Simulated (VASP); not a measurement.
# AgB2Pd3 (a cell with a defect) in VASP: density of states with LDA

Aim: the density of states of AgB2Pd3 (a cell with a defect) with LDA.

All numbers are computed with VASP 6.6.1; they aren't measurements. Logs are shortened: lines on timing, memory, paths and dates and some standing lists are left out, and cuts for length are marked.

## 1. Starting point

The cell holds a defect, 6 atoms: a = 4.878 Å, b = 5.350 Å, c = 3.258 Å, α = 90.01°, β = 89.98°, γ = 89.58°.

The cell was built by a generator and needn't be a form met in nature.

## 2. Density of states, LDA

The input, POSCAR:

```
AgB2Pd3
1.0
    4.8784340000      0.0180230000      0.0006530000
    0.0196950000      5.3502760000     -0.0006710000
    0.0004330000     -0.0004070000      3.2584140000
Pd Ag B
3 1 2
Direct
    0.2534210000      0.3486590000      0.9837400000
    0.7439240000      0.6482120000      0.9619160000
    0.7430050000      0.1405720000      0.4759860000
    0.2409260000      0.8441320000      0.5240120000
    0.9983680000      0.9903590000      0.0020860000
    0.5238050000      0.5004100000      0.4810220000
```

The input, INCAR.step1:

```
SYSTEM = AgB2Pd3
PREC = Accurate
ENCUT = 520
EDIFF = 1E-7
ISMEAR = -1
SIGMA = 0.1
LREAL = .False.
LASPH = .True.
NELM = 100
ALGO = Fast
ISIF = 2
LWAVE = .False.
LCHARG = .True.
LMAXMIX = 4
NBANDS = 32
```

The input, KPOINTS.step1:

```
Automatic mesh
0
Gamma
  4 4 6
  0 0.5 0.5
```

The input, INCAR.step2:

```
SYSTEM = AgB2Pd3
PREC = Accurate
ENCUT = 520
EDIFF = 1E-7
ISMEAR = -5
SIGMA = 0.1
LREAL = .False.
LASPH = .True.
NELM = 100
ALGO = Fast
ISIF = 2
LWAVE = .False.
LCHARG = .False.
LMAXMIX = 4
LORBIT = 11
NEDOS = 2001
ICHARG = 11
```

The input, KPOINTS.step2:

```
Automatic mesh
0
Gamma
  6 6 9
  0 0 0
```

Potentials or basis: VASP PAW LDA potentials, release 64 (Pd, Ag, B).

Launch:

```bash
$ cat potpaw_LDA.64/Pd/POTCAR potpaw_LDA.64/Ag/POTCAR potpaw_LDA.64/B/POTCAR > POTCAR
$ cp INCAR.step1 INCAR
$ cp KPOINTS.step1 KPOINTS
$ mpirun -np 1 vasp_std > vasp.out
$ cp INCAR.step2 INCAR
$ cp KPOINTS.step2 KPOINTS
$ mpirun -np 1 vasp_std > vasp.out
```

OUTCAR:

```text
SYSTEM = AgB2Pd3
   PREC = Accurate
   ENCUT = 520
   EDIFF = 1E-7
   ISMEAR = -5
   LREAL = .False.
   LASPH = .True.
   NELM = 100
   ISIF = 2
   LORBIT = 11
   ICHARG = 11

 ion  position               nearest neighbor table
   1  0.253  0.349  0.984-   6 2.25   6 2.26   5 2.29   2 2.89   2 2.95   4 3.05   3 3.08   4 3.09
                             3 3.10   3 3.17   4 3.18   3 3.20   4 3.22
   2  0.744  0.648  0.962-   6 2.06   6 2.16   5 2.22   1 2.89   1 2.95   4 3.01   4 3.02   3 3.07
                             3 3.12   3 3.14   3 3.19   4 3.22   4 3.23
   3  0.743  0.141  0.476-   5 2.14   6 2.20   5 2.26   4 2.90   4 2.93   2 3.07   1 3.08   1 3.10
                             2 3.12   2 3.14   1 3.17   2 3.19   1 3.20
   4  0.241  0.844  0.524-   5 2.10   5 2.21   6 2.30   3 2.90   3 2.93   2 3.01   2 3.02   1 3.05
                             1 3.09   1 3.18   2 3.22   1 3.22   2 3.23
   5  0.998  0.990  0.002-   4 2.10   3 2.14   4 2.21   2 2.22   3 2.26   1 2.29
   6  0.524  0.500  0.481-   2 2.06   2 2.16   3 2.20   1 2.25   1 2.26   4 2.30

  LATTYP: Found a triclinic cell.
 ALAT       =     6.2637363376
 B/A-ratio  =     0.5202029394
 C/A-ratio  =     0.7788430216
 COS(alpha) =     0.0002662779
 COS(beta)  =     0.0064384045
 COS(gamma) =     0.5199895409

  Lattice vectors:

 A1 = (   0.0201280000,   5.3498690000,   3.2577430000)
 A2 = (   0.0004330000,  -0.0004070000,   3.2584140000)
 A3 = (   4.8784340000,   0.0180230000,   0.0006530000)

Analysis of symmetry for initial positions (statically):
=====================================================================
 Subroutine PRICEL returns:
 Original cell was already a primitive cell.

 Routine SETGRP: Setting up the symmetry group for a
 triclinic supercell.

 Subroutine GETGRP returns: Found  1 space group operations
 (whereof  1 operations were pure point group operations)
 out of a pool of  2 trial point group operations.

The static configuration has the point symmetry C_1 .

Analysis of symmetry for dynamics (positions and initial velocities):
=====================================================================
 Subroutine PRICEL returns:
 Original cell was already a primitive cell.

 Routine SETGRP: Setting up the symmetry group for a
 triclinic supercell.

 Subroutine GETGRP returns: Found  1 space group operations
 (whereof  1 operations were pure point group operations)
 out of a pool of  2 trial point group operations.

The dynamic configuration has the point symmetry C_1 .

 Subroutine INISYM returns: Found  1 space group operations
 (whereof  1 operations are pure point group operations),
 and found     1 'primitive' translations

----------------------------------------------------------------------------------------

                                     Primitive cell

  volume of cell :      85.0466

  direct lattice vectors                    reciprocal lattice vectors
     4.878434000  0.018023000  0.000653000     0.204986604 -0.000754583 -0.000027334
     0.019695000  5.350276000 -0.000671000    -0.000690523  0.186908790  0.000023438
     0.000433000 -0.000407000  3.258414000    -0.000041222  0.000038641  0.306897783

  length of vectors
     4.878467336  5.350312292  3.258414054     0.204987995  0.186910067  0.306897788

  position of ions in fractional coordinates (direct lattice)
     0.253421000  0.348659000  0.983740000
     0.743924000  0.648212000  0.961916000
     0.743005000  0.140572000  0.475986000
     0.240926000  0.844132000  0.524012000
     0.998368000  0.990359000  0.002086000
     0.523805000  0.500410000  0.481022000

  ion indices of the primitive-cell ions
   primitive index   ion index
                 1           1
                 2           2
                 3           3
                 4           4
                 5           5
                 6           6

----------------------------------------------------------------------------------------

 KPOINTS: Automatic mesh

Automatic generation of k-mesh.
 Grid dimensions read from file:
 generate k-points for:    6    6    9

 Generating k-lattice:

  Cartesian coordinates                     Fractional coordinates (reciprocal lattice)
     0.034164434 -0.000125764 -0.000004556     0.166666667 -0.000000000 -0.000000000
    -0.000115087  0.031151465  0.000003906     0.000000000  0.166666667 -0.000000000
    -0.000004580  0.000004293  0.034099754     0.000000000  0.000000000  0.111111111

  Length of vectors
     0.034164666  0.031151678  0.034099754

  Shift w.r.t. Gamma in fractional coordinates (k-lattice)
     0.000000000  0.000000000  0.000000000

 TETIRR: Found    972 inequivalent tetrahedra from     1944

 Subroutine IBZKPT returns following result:
 ===========================================

 Found    164 irreducible k-points:

 Following reciprocal coordinates:
            Coordinates               Weight
  0.000000  0.000000  0.000000      1.000000
  0.166667  0.000000 -0.000000      2.000000
  0.333333  0.000000  0.000000      2.000000
  0.500000  0.000000  0.000000      1.000000
 -0.000000  0.166667  0.000000      2.000000
  0.166667  0.166667 -0.000000      2.000000
[... 16 lines left out ...]
  0.333333  0.000000  0.111111      2.000000
  0.500000  0.000000  0.111111      2.000000
 [... further k-points ...]
   k-points           NKPTS =    164   k-points in BZ     NKDIM =    164   number of bands    NBANDS=     28
   number of dos      NEDOS =   2001   number of ions     NIONS =      6
   total plane-waves  NPLWV =  34560
   dimension x,y,z NGX =    36 NGY =   40 NGZ =   24
   dimension x,y,z NGXF=    72 NGYF=   80 NGZF=   48
   ions per type =               3   1   2
   NGX,Y,Z   is equivalent  to a cutoff of  12.27, 12.43, 12.24 a.u.
   NGXF,Y,Z  is equivalent  to a cutoff of  24.54, 24.86, 24.49 a.u.
 SYSTEM =  AgB2Pd3
   PREC   = accura    normal or accurate (medium, high low for compatibility)
   ISTART =      0    job   : 0-new  1-cont  2-samecut
   ICHARG =     11    charge: 1-file 2-atom 10-const
   ISPIN  =      1    spin polarized calculation?
   LNONCOLLINEAR =      F non collinear calculations
   LSORBIT =      F    spin-orbit coupling
   LASPH  =      T    aspherical Exc in radial PAW
   ENCUT  =  520.0 eV  38.22 Ry    6.18 a.u.   9.07  9.95  6.06*2*pi/ulx,y,z
   NELM   =    100;   NELMIN=  2; NELMDL=  0     # of ELM steps
   EDIFF  = 0.1E-06   stopping-criterion for ELM
   LREAL  =      F    real-space projection
   EDIFFG = 0.1E-05   stopping-criterion for IOM
   NSW    =      0    number of steps for IOM
   IBRION =     -1    ionic relax: 0-MD 1-quasi-New 2-CG
   NFREE  =      0    steps in history (QN), initial steepest desc. (CG)
   ISIF   =      2    stress and relaxation
   ISYM   =      2    0-nonsym 1-usesym 2-fastsym
   POTIM  = 0.5000    time-step for ionic-motion
   TEBEG  =    0.0;   TEEND  =   0.0 temperature during run
   PSTRESS=    0.0 pullay stress
   NELECT =      47.0000    total number of electrons
   NUPDOWN=      -1.0000    fix difference up-down
   EMIN   =  10.00;   EMAX   =-10.00  energy-range for DOS
   EFERMI =   0.00;   METHOD = LEGACY
   ISMEAR =    -5;   SIGMA  =   0.10  broadening in eV -4-tet -1-fermi 0-gaus
   EFERMI_NEDOS =   21; number of points for ismear=-14 and -15
   IALGO  =     68    algorithm
   IMIX   =      4    mixing-type and parameters
     AMIX     =   0.40;   BMIX     =  1.00
     AMIX_MAG =   1.60;   BMIX_MAG =  1.00
  volume/ion in A,a.u.               =      14.17        95.65
  Fermi-wavevector in a.u.,A,eV,Ry     =   1.343451  2.538754 24.556615  1.804860
  Thomas-Fermi vector in A             =   2.471524
   LORBIT       =     11    0 simple, 1 ext, 2 COOP (PROOUT), +10 PAW based schemes
   GGA     = CA    functional components
   LHFCALC =     F    Hartree Fock is set to
   AEXX    =    0.0000 exact exchange contribution
   IVDW    =     0    specifies the selected vdW correction
   LEPSILON=     F    determine dielectric tensor
   LRPA    =     F    only Hartree local field effects (RPA)
 non-spin polarized calculation
 RMM-DIIS sequential band-by-band and
 Fermi weights with tetrahedron method with Bloechl corrections
  energy-cutoff  :      520.00
  volume of cell :       85.05
 maximum number of plane-waves:      2316

 number of electron      47.0000000 magnetization

 Free energy of the ion-electron system (eV)
  ---------------------------------------------------
  ext. energy  EPLUGINS =         0.00000000
  ---------------------------------------------------
  free energy    TOTEN  =       -37.59309478 eV

  energy without entropy =      -37.59309478  energy(sigma->0) =      -37.59309478

 E-fermi :   7.7410     XC(G=0): -12.3104

 val. band max:        7.9693070607   @ k =   0.0000   0.5000   0.3333
 cond. band min:       7.6636603198   @ k =  -0.1667   0.0000   0.1111
 fundamental gap:     -0.3056467409
 Fermi energy:         7.7409962479

 k-point     1 :       0.0000    0.0000    0.0000
  band No.  band energies     occupation
      1      -2.3733      2.00000
      2      -0.1027      2.00000
      3       1.2068      2.00000
      4       1.4196      2.00000
      5       1.5164      2.00000
      6       1.9493      2.00000
[... 20 lines left out ...]
     27      10.0643      0.00000
     28      10.8594      0.00000

 k-point     2 :       0.1667    0.0000   -0.0000
  band No.  band energies     occupation
      1      -2.2365      2.00000
      2      -0.2800      2.00000
      3       1.1839      2.00000
      4       1.4129      2.00000
      5       1.5000      2.00000
      6       2.0836      2.00000
[... 674 lines left out ...]
 k-point    24 :       0.5000    0.0000    0.1111
  band No.  band energies     occupation
      1      -1.3082      2.00000
      2      -1.1106      2.00000
      3       1.2025      2.00000
      4       1.5081      2.00000
      5       1.6901      2.00000
      6       2.1937      2.00000
[... 20 lines left out ...]
     27      10.9976      0.00000
     28      11.6044      0.00000

 [... further k-points ...]

------------------------ aborting loop because EDIFF is reached ----------------------------------------

  FORCE on cell =-STRESS in cart. coord.  units (eV):
  Direction    XX          YY          ZZ          XY          YZ          ZX
  --------------------------------------------------------------------------------------
  -------------------------------------------------------------------------------------
  Total       -9.9795527    -10.1093320     -9.1966192     -1.9495407      0.3347106     -0.3541389
  in kB     -188.0029637   -190.4478522   -173.2534232    -36.7270392      6.3055520     -6.6715578
  external PRESSURE =    -183.9014130 kB  Pullay stress =       0.0000000 kB

 VOLUME and BASIS-vectors are now :
 -----------------------------------------------------------------------------
  energy-cutoff  :      520.00
  volume of cell :       85.05
      direct lattice vectors                 reciprocal lattice vectors
     4.878434000  0.018023000  0.000653000     0.204986604 -0.000754583 -0.000027334
     0.019695000  5.350276000 -0.000671000    -0.000690523  0.186908790  0.000023438
     0.000433000 -0.000407000  3.258414000    -0.000041222  0.000038641  0.306897783

 POSITION                                       TOTAL-FORCE (eV/Angst)
 -----------------------------------------------------------------------------------
      1.24359      1.86959      3.20536         0.575716     -0.259338      0.070557
      3.64237      3.48113      3.13437        -0.206288      0.274913      0.557353
      3.62768      0.76530      1.55135         0.746766      0.140115      0.216052
      1.19219      4.52047      1.70704         0.447301     -0.378727     -0.528201
      4.88998      5.31669      0.00678        -1.261509      1.212163      0.073536
      2.56541      2.68658      1.56738        -0.301986     -0.989126     -0.389298
 -----------------------------------------------------------------------------------
    total drift:                                0.010866      0.000702      0.000430

  FREE ENERGIE OF THE ION-ELECTRON SYSTEM (eV)
  ---------------------------------------------------
  free  energy   TOTEN  =       -37.5930947803 eV

  energy  without entropy=      -37.5930947803  energy(sigma->0) =      -37.59309478

 total charge

# of ion       s       p       d       tot
------------------------------------------
    1        0.416   0.449   8.502   9.368
    2        0.472   0.536   8.536   9.544
    3        0.436   0.486   8.521   9.443
    4        0.445   0.446   9.075   9.967
    5        0.715   0.969   0.000   1.684
    6        0.714   0.973   0.000   1.687
--------------------------------------------------
tot          3.198   3.860  34.635  41.693
```

Wall time 3.3 min (1 thread of AMD EPYC 9R45 (Zen 5), shared host); peak memory 0.41 GiB.

Results:

| Quantity | Value |
| --- | --- |
| Valence electrons inside the program's atomic spheres | Pd 9.37, 9.54, 9.44; Ag 9.97; B 1.68, 1.69 |

States per cell in windows of 1 eV (zero at the Fermi level; states under -8 eV left out):
```csv
from (eV),total,Pd3_d,Pd1_d,Pd2_d,Ag4_d,B5_p,B6_p
-8.0,0.11,0.01,0.00,0.01,0.02,0.00,0.00
-7.0,4.17,0.24,0.17,0.32,2.08,0.24,0.11
-6.0,7.30,0.64,0.38,0.69,3.78,0.17,0.22
-5.0,6.62,1.11,1.01,1.42,1.25,0.16,0.32
-4.0,8.88,2.14,1.90,2.43,0.69,0.14,0.12
-3.0,9.71,2.81,3.10,2.24,0.51,0.08,0.07
-2.0,4.27,1.10,1.48,0.83,0.12,0.07,0.05
-1.0,2.02,0.33,0.33,0.35,0.10,0.10,0.07
0.0,1.27,0.15,0.17,0.15,0.08,0.10,0.07
1.0,3.22,0.34,0.36,0.33,0.18,0.32,0.28
2.0,3.07,0.31,0.28,0.30,0.13,0.37,0.37
3.0,1.12,0.10,0.08,0.10,0.05,0.17,0.14
4.0,0.30,0.01,0.03,0.04,0.01,0.02,0.07
```

Caveat: tetrahedron occupations give inexact forces and stress in metals.
